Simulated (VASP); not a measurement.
# Hg3P2S2 (P1) in VASP: single point with revPBE

Aim: the single point of Hg3P2S2 with revPBE.

Everything below comes from runs of VASP 6.6.1. Logs are shortened: lines on timing, memory, paths and dates and some standing lists are left out, and cuts for length are marked.

### 1 The cell of the first run

The typed cell holds 14 atoms: a = 7.185 Å, b = 7.185 Å, c = 7.185 Å, α = 109.47°, β = 109.47°, γ = 109.47°.

### 2 Single point, revPBE

INCAR

```
SYSTEM = Hg3P2S2
PREC = Accurate ; ENCUT = 520
EDIFF = 1E-7 ; ISMEAR = -1
SIGMA = 0.1 ; LREAL = .FALSE.
LASPH = .TRUE. ; NELM = 100
ALGO = Normal ; ISIF = 2
LWAVE = .FALSE. ; LCHARG = .FALSE.
GGA = RE ; NBANDS = 71
```

KPOINTS

```
regular mesh
0
G
  3 3 3
  0 0 0
```

POSCAR

```
Hg3P2S2
1.0
   -4.1483760000      4.1483760000      4.1483760000
    4.1483760000     -4.1483760000      4.1483760000
    4.1483760000      4.1483760000     -4.1483760000
P S Hg
4 4 6
Direct
    0.0740834486      0.0785555601      0.0829264271
    0.5005611835      0.0060090985      0.4004224786
    0.4296240264      0.4994490615      0.0078885087
   -0.0167015960      0.4112018776      0.4945828199
    0.5915440163      0.5918634184      0.5862935279
    0.4957284489      0.0010527011      0.9208502315
    0.9057966298      0.4957370065     -0.0108270080
    0.0175122747      0.9304566413      0.5109721250
    0.2537189252      0.5832411286      0.3291119224
    0.7470128069      0.9187419366      0.1730877336
    0.3246212494      0.2487251638      0.5771312678
    0.1680795087      0.7464639174      0.9228608979
    0.5824376816      0.3334884543      0.2513689694
    0.9243582308      0.1670239149      0.7474637063
```

Potentials or basis: VASP PAW PBE potentials, release 64 (P, S, Hg).

The run is started by

```bash
$ cat potpaw_PBE.64/P/POTCAR potpaw_PBE.64/S/POTCAR potpaw_PBE.64/Hg/POTCAR > POTCAR
$ mpirun -np 1 vasp_std > vasp.out
```

OUTCAR:

```text
SYSTEM = Hg3P2S2
   PREC = Accurate
   ENCUT = 520
   EDIFF = 1E-7
   ISMEAR = -1
   LREAL = .FALSE.
   LASPH = .TRUE.
   NELM = 100
   ISIF = 2
   GGA = RE

 ion  position               nearest neighbor table
   1  0.074  0.079  0.083-  10 2.64  14 2.67  12 2.69  11 2.95   9 3.00  13 3.05
   2  0.501  0.006  0.400-  11 2.70   9 2.72  14 2.74  10 2.86  13 2.86  12 2.87
   3  0.430  0.499  0.008-  13 2.58  10 2.63  11 2.69   9 2.97  14 3.02  12 3.04
   4  0.983  0.411  0.495-  13 2.57  12 2.69   9 2.76  10 2.94  14 2.95  11 3.02
   5  0.592  0.592  0.586-  13 2.47   9 2.48  11 2.53
   6  0.496  0.001  0.921-  13 2.44  12 2.46  10 2.48
   7  0.906  0.496  0.989-  12 2.44  14 2.50   9 2.54
   8  0.018  0.930  0.511-  11 2.35  14 2.41  10 2.51
   9  0.254  0.583  0.329-   5 2.48   7 2.54   2 2.72   4 2.76   3 2.97   1 3.00  12 3.44  13 3.49
                            11 3.50  14 3.52
  10  0.747  0.919  0.173-   6 2.48   8 2.51   3 2.63   1 2.64   2 2.86   4 2.94  14 3.45  11 3.48
                            12 3.49  13 3.50
  11  0.325  0.249  0.577-   8 2.35   5 2.53   3 2.69   2 2.70   1 2.95   4 3.02  14 3.44  10 3.48
                             9 3.50  13 3.52
  12  0.168  0.746  0.923-   7 2.44   6 2.46   1 2.69   4 2.69   2 2.87   3 3.04   9 3.44  14 3.49
                            10 3.49  13 3.54
  13  0.582  0.333  0.251-   6 2.44   5 2.47   4 2.57   3 2.58   2 2.86   1 3.05   9 3.49  10 3.50
                            11 3.52  12 3.54
  14  0.924  0.167  0.747-   8 2.41   7 2.50   1 2.67   2 2.74   4 2.95   3 3.02  11 3.44  10 3.45
                            12 3.49   9 3.52

  LATTYP: Found a body centered cubic cell.
 ALAT       =     8.2967520000

  Lattice vectors:

 A1 = (  -4.1483760000,   4.1483760000,   4.1483760000)
 A2 = (   4.1483760000,  -4.1483760000,   4.1483760000)
 A3 = (   4.1483760000,   4.1483760000,  -4.1483760000)

Analysis of symmetry for initial positions (statically):
=====================================================================
 Subroutine PRICEL returns:
 Original cell was already a primitive cell.

 Routine SETGRP: Setting up the symmetry group for a
 body centered cubic supercell.

 Subroutine GETGRP returns: Found  1 space group operations
 (whereof  1 operations were pure point group operations)
 out of a pool of 48 trial point group operations.

The static configuration has the point symmetry C_1 .

Analysis of symmetry for dynamics (positions and initial velocities):
=====================================================================
 Subroutine PRICEL returns:
 Original cell was already a primitive cell.

 Routine SETGRP: Setting up the symmetry group for a
 body centered cubic supercell.

 Subroutine GETGRP returns: Found  1 space group operations
 (whereof  1 operations were pure point group operations)
 out of a pool of 48 trial point group operations.

The dynamic configuration has the point symmetry C_1 .

 Subroutine INISYM returns: Found  1 space group operations
 (whereof  1 operations are pure point group operations),
 and found     1 'primitive' translations

----------------------------------------------------------------------------------------

                                     Primitive cell

  volume of cell :     285.5580

  direct lattice vectors                    reciprocal lattice vectors
    -4.148376000  4.148376000  4.148376000     0.000000000  0.120529094  0.120529094
     4.148376000 -4.148376000  4.148376000     0.120529094  0.000000000  0.120529094
     4.148376000  4.148376000 -4.148376000     0.120529094  0.120529094  0.000000000

  length of vectors
     7.185198001  7.185198001  7.185198001     0.170453879  0.170453879  0.170453879

  position of ions in fractional coordinates (direct lattice)
     0.074083449  0.078555560  0.082926427
     0.500561183  0.006009099  0.400422479
     0.429624026  0.499449062  0.007888509
     0.983298404  0.411201878  0.494582820
     0.591544016  0.591863418  0.586293528
     0.495728449  0.001052701  0.920850231
[... 38 lines left out ...]
     0.040176365  0.000000000  0.040176365     0.000000000  0.333333333  0.000000000
     0.040176365  0.040176365  0.000000000     0.000000000  0.000000000  0.333333333

  Length of vectors
     0.056817960  0.056817960  0.056817960

  Shift w.r.t. Gamma in fractional coordinates (k-lattice)
     0.000000000  0.000000000  0.000000000

 Subroutine IBZKPT returns following result:
 ===========================================

 Found     14 irreducible k-points:

 Following reciprocal coordinates:
            Coordinates               Weight
  0.000000  0.000000  0.000000      1.000000
  0.333333  0.000000  0.000000      2.000000
  0.000000  0.333333  0.000000      2.000000
  0.000000  0.000000  0.333333      2.000000
  0.333333  0.000000 -0.333333      2.000000
  0.333333 -0.333333  0.000000      2.000000
  0.000000  0.333333 -0.333333      2.000000
  0.333333  0.333333  0.000000      2.000000
  0.000000  0.333333  0.333333      2.000000
  0.333333  0.000000  0.333333      2.000000
 -0.333333 -0.333333 -0.333333      2.000000
 -0.333333  0.333333  0.333333      2.000000
  0.333333 -0.333333  0.333333      2.000000
  0.333333  0.333333 -0.333333      2.000000
   k-points           NKPTS =     14   k-points in BZ     NKDIM =     14   number of bands    NBANDS=     71
   number of dos      NEDOS =    301   number of ions     NIONS =     14
   total plane-waves  NPLWV = 157464
   dimension x,y,z NGX =    54 NGY =   54 NGZ =   54
   dimension x,y,z NGXF=   108 NGYF=  108 NGZF=  108
   ions per type =               4   4   6
   NGX,Y,Z   is equivalent  to a cutoff of  12.49, 12.49, 12.49 a.u.
   NGXF,Y,Z  is equivalent  to a cutoff of  24.99, 24.99, 24.99 a.u.
 SYSTEM =  Hg3P2S2
   PREC   = accura    normal or accurate (medium, high low for compatibility)
   ISTART =      0    job   : 0-new  1-cont  2-samecut
   ICHARG =      2    charge: 1-file 2-atom 10-const
   ISPIN  =      1    spin polarized calculation?
   LNONCOLLINEAR =      F non collinear calculations
   LSORBIT =      F    spin-orbit coupling
   LASPH  =      T    aspherical Exc in radial PAW
   ENCUT  =  520.0 eV  38.22 Ry    6.18 a.u.  13.36 13.36 13.36*2*pi/ulx,y,z
   NELM   =    100;   NELMIN=  2; NELMDL= -5     # of ELM steps
   EDIFF  = 0.1E-06   stopping-criterion for ELM
   LREAL  =      F    real-space projection
   EDIFFG = 0.1E-05   stopping-criterion for IOM
   NSW    =      0    number of steps for IOM
   IBRION =     -1    ionic relax: 0-MD 1-quasi-New 2-CG
   NFREE  =      0    steps in history (QN), initial steepest desc. (CG)
   ISIF   =      2    stress and relaxation
   ISYM   =      2    0-nonsym 1-usesym 2-fastsym
   POTIM  = 0.5000    time-step for ionic-motion
   TEBEG  =    0.0;   TEEND  =   0.0 temperature during run
   PSTRESS=    0.0 pullay stress
   NELECT =     116.0000    total number of electrons
   NUPDOWN=      -1.0000    fix difference up-down
   EMIN   =  10.00;   EMAX   =-10.00  energy-range for DOS
   EFERMI =   0.00;   METHOD = LEGACY
   ISMEAR =    -1;   SIGMA  =   0.10  broadening in eV -4-tet -1-fermi 0-gaus
   EFERMI_NEDOS =   21; number of points for ismear=-14 and -15
   IALGO  =     38    algorithm
   IMIX   =      4    mixing-type and parameters
     AMIX     =   0.40;   BMIX     =  1.00
     AMIX_MAG =   1.60;   BMIX_MAG =  1.00
  volume/ion in A,a.u.               =      20.40       137.65
  Fermi-wavevector in a.u.,A,eV,Ry     =   1.212447  2.291192 20.000937  1.470027
  Thomas-Fermi vector in A             =   2.347931
   LORBIT       =      0    0 simple, 1 ext, 2 COOP (PROOUT), +10 PAW based schemes
   GGA     = RE    functional components
   LHFCALC =     F    Hartree Fock is set to
   AEXX    =    0.0000 exact exchange contribution
   IVDW    =     0    specifies the selected vdW correction
   LEPSILON=     F    determine dielectric tensor
   LRPA    =     F    only Hartree local field effects (RPA)
 non-spin polarized calculation
  energy-cutoff  :      520.00
  volume of cell :      285.56
 maximum number of plane-waves:      7707
 NGX is ok and might be reduce to    54
   NGX = 27   NGY = 27   NGZ = 27

 number of electron     116.0000000 magnetization

 Free energy of the ion-electron system (eV)
  ---------------------------------------------------
  ext. energy  EPLUGINS =         0.00000000
  ---------------------------------------------------
  free energy    TOTEN  =       -25.21858311 eV

  energy without entropy =      -24.89103279  energy(sigma->0) =      -25.05480795

 E-fermi :   4.5278     XC(G=0): -10.4239

 val. band max:        4.5165721166   @ k =  -0.3333  -0.3333  -0.3333
 cond. band min:       4.5976098005   @ k =   0.3333   0.0000   0.3333
 fundamental gap:      0.0810376840
 Fermi energy:         4.5278049646

 k-point     1 :       0.0000    0.0000    0.0000
  band No.  band energies     occupation
      1      -9.7977      2.00000
      2      -8.9202      2.00000
      3      -8.6904      2.00000
      4      -8.6420      2.00000
      5      -6.8133      2.00000
      6      -5.6927      2.00000
[... 1011 lines left out ...]
     69       9.3915      0.00000
     70       9.9026      0.00000
 [bands above 70 left out]

------------------------ aborting loop because EDIFF is reached ----------------------------------------

  FORCE on cell =-STRESS in cart. coord.  units (eV):
  Direction    XX          YY          ZZ          XY          YZ          ZX
  --------------------------------------------------------------------------------------
  -------------------------------------------------------------------------------------
  Total       17.3381049     17.0943404     16.4696186     -0.1428888      0.0254080     -0.1662604
  in kB       97.2787267     95.9110397     92.4059199     -0.8017049      0.1425562     -0.9328357
  external PRESSURE =      95.1985621 kB  Pullay stress =       0.0000000 kB

 VOLUME and BASIS-vectors are now :
 -----------------------------------------------------------------------------
  energy-cutoff  :      520.00
  volume of cell :      285.56
      direct lattice vectors                 reciprocal lattice vectors
    -4.148376000  4.148376000  4.148376000     0.000000000  0.120529094  0.120529094
     4.148376000 -4.148376000  4.148376000     0.120529094  0.000000000  0.120529094
     4.148376000  4.148376000 -4.148376000     0.120529094  0.120529094  0.000000000

 POSITION                                       TOTAL-FORCE (eV/Angst)
 -----------------------------------------------------------------------------------
      0.36256      0.32546      0.28919         0.024855     -0.068001     -0.071285
     -0.39049      3.71269      0.44034         0.124052      0.327144     -0.299046
      0.32238     -0.25694      3.82142         0.007670     -0.118362      0.195640
     -0.32156      4.42499      3.73320        -0.020184      0.227592      0.447833
      2.43349      2.43084      2.47705         0.736834      0.498008      0.056983
      1.76793      5.87213     -1.75920        -0.957360     -0.901247      0.517931
      2.40238      5.80454      1.71063         0.401372     -0.162422     -0.760863
      5.90694     -1.66753      1.81283        -1.121922      0.669553     -1.365494
      2.73226     -0.00170      2.10674         0.577608     -0.286985     -0.202106
      1.43043      0.00564      6.19214        -0.738749      0.120997      0.039259
      2.07931      2.70900     -0.01570         0.201184      0.653224      1.396589
      6.22773      1.42902     -0.03450        -0.141287     -0.654117      0.180880
      0.01004      2.07551      2.75683         0.193696     -0.218965      0.549658
     -0.04095      6.24247      1.42670         0.712231     -0.086418     -0.685978
 -----------------------------------------------------------------------------------
    total drift:                                0.000028     -0.000043      0.000242

  FREE ENERGIE OF THE ION-ELECTRON SYSTEM (eV)
  ---------------------------------------------------
  free  energy   TOTEN  =       -25.2185831060 eV

  energy  without entropy=      -24.8910327919  energy(sigma->0) =      -25.05480795
```

Wall time 6.9 min (1 thread of Intel Xeon Platinum 8559C (Emerald Rapids), shared host); peak memory 0.51 GiB.

Results:

- Free energy: -25.2186 eV
- Pressure: 9.5 GPa
- Largest force: 1.890 eV/Å
- Band gap on the k mesh: zero (bands 58 and 59 overlap by 0.52 eV)

Forces in eV/Å, atoms in the order of the input:
```
P    0.025 -0.068 -0.071
P    0.124  0.327 -0.299
P    0.008 -0.118  0.196
P   -0.020  0.228  0.448
S    0.737  0.498  0.057
S   -0.957 -0.901  0.518
S    0.401 -0.162 -0.761
S   -1.122  0.670 -1.365
Hg   0.578 -0.287 -0.202
Hg  -0.739  0.121  0.039
Hg   0.201  0.653  1.397
Hg  -0.141 -0.654  0.181
Hg   0.194 -0.219  0.550
Hg   0.712 -0.086 -0.686
```

Stress tensor (GPa, compression positive):
```
 9.73 -0.08 -0.09
-0.08  9.59  0.01
-0.09  0.01  9.24
```

Caveat: the cell stands under pressure; the PAW data sets were made with another functional, which shifts forces and pressure a little; spin-orbit coupling is left out, which moves the levels of the heavy elements.

The gap in the log of VASP goes by the Fermi energy; the results here count the filled bands.